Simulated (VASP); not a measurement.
```
CELL_PARAMETERS angstrom
      1.86150    -3.22421     0.00000
      1.86150     3.22421     0.00000
      0.00000     0.00000     6.01800
ATOMIC_POSITIONS crystal
  Sn 0.00000 0.00000 0.00000
  S  0.33333 0.66667 0.25000
  S  0.66667 0.33333 0.75000
```

Calculation: PBE GGA, VASP's PBE PAW potentials (set 64) (plane waves; VASP 6.6.1). Run with 400 eV cut-off, 6×6×4 Γ-centred mesh, Gaussian smearing of 0.050 eV, potentials Sn_d S.

Task: Give the stress tensor in GPa (positive for a compressed cell).

Result: 
```
-1.30   0.00   0.00
 0.00  -1.30   0.00
 0.00   0.00  -1.39
```
The pressure is its mean diagonal, -1.33 GPa.

The compound is SnS2 in the 1T layered structure. The cell was not relaxed at this level.
